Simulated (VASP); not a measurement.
```
TaC
1.0
    0.00000     2.22171     2.22171
    2.22171     0.00000     2.22171
    2.22171     2.22171     0.00000
Ta C
1 1
Direct
  0.00000   0.00000   0.00000
  0.50000   0.50000   0.50000
```

Computed with PBEsol GGA, VASP's PBE PAW potentials (set 64) (plane waves; VASP 6.6.1). Settings: 600 eV cut-off, 14×14×14 Γ-centred mesh, first-order Methfessel-Paxton smearing of 0.10 eV, potentials Ta_pv C.

Unless said otherwise, spin-orbit coupling is left out, though it shifts the bands of the heavy elements here.

Each row applies one change to this cell, which was relaxed at other settings and keeps the small stress of the first row; at a fixed cut-off the stress holds a Pulay part, so it need not integrate to ΔE exactly. Stress is in GPa, positive when the cell is compressed.

```json
[
 {"change": "none", "ΔE (meV/atom)": "0.0", "σxx": "-0.08", "σyy": "-0.08", "σzz": "-0.08", "largest shear component, with its sign (GPa)": "0.00"},
 {"change": "isotropic strain of +0.5 %", "ΔE (meV/atom)": "2.6", "σxx": "-5.08", "σyy": "-5.08", "σzz": "-5.08", "largest shear component, with its sign (GPa)": "0.00"},
 {"change": "biaxial strain of -3.0 % in the xy plane", "ΔE (meV/atom)": "[?]", "σxx": "[?]", "σyy": "[?]", "σzz": "[?]", "largest shear component, with its sign (GPa)": "[?]"},
 {"change": "uniaxial strain of +3.0 % along x", "ΔE (meV/atom)": "19.9", "σxx": "-19.00", "σyy": "-4.07", "σzz": "-4.07", "largest shear component, with its sign (GPa)": "0.00"},
 {"change": "uniaxial strain of -4.0 % along x", "ΔE (meV/atom)": "[?]", "σxx": "[?]", "σyy": "[?]", "σzz": "[?]", "largest shear component, with its sign (GPa)": "[?]"},
 {"change": "biaxial strain of -2.0 % in the xz plane", "ΔE (meV/atom)": "26.0", "σxx": "20.06", "σyy": "6.12", "σzz": "20.06", "largest shear component, with its sign (GPa)": "0.00"}
]
```

**Question.** What belongs in the gaps?

**Answer.** 
- uniaxial strain of -4.0 % along x, ΔE (meV/atom): 49.1
- uniaxial strain of -4.0 % along x, σxx: 38.50
- uniaxial strain of -4.0 % along x, σyy: 5.62
- uniaxial strain of -4.0 % along x, σzz: 5.62
- uniaxial strain of -4.0 % along x, largest shear component, with its sign (GPa): 0.00
- biaxial strain of -3.0 % in the xy plane, ΔE (meV/atom): 61.0
- biaxial strain of -3.0 % in the xy plane, σxx: 32.38
- biaxial strain of -3.0 % in the xy plane, σyy: 32.38
- biaxial strain of -3.0 % in the xy plane, σzz: 8.96
- biaxial strain of -3.0 % in the xy plane, largest shear component, with its sign (GPa): 0.00

Failed runs are left out, and for metals the shear rows, which the mesh's noise covers.

The compound is TaC in the rock salt structure. The electron count is odd and the run is not spin-polarised, which forces a metal.
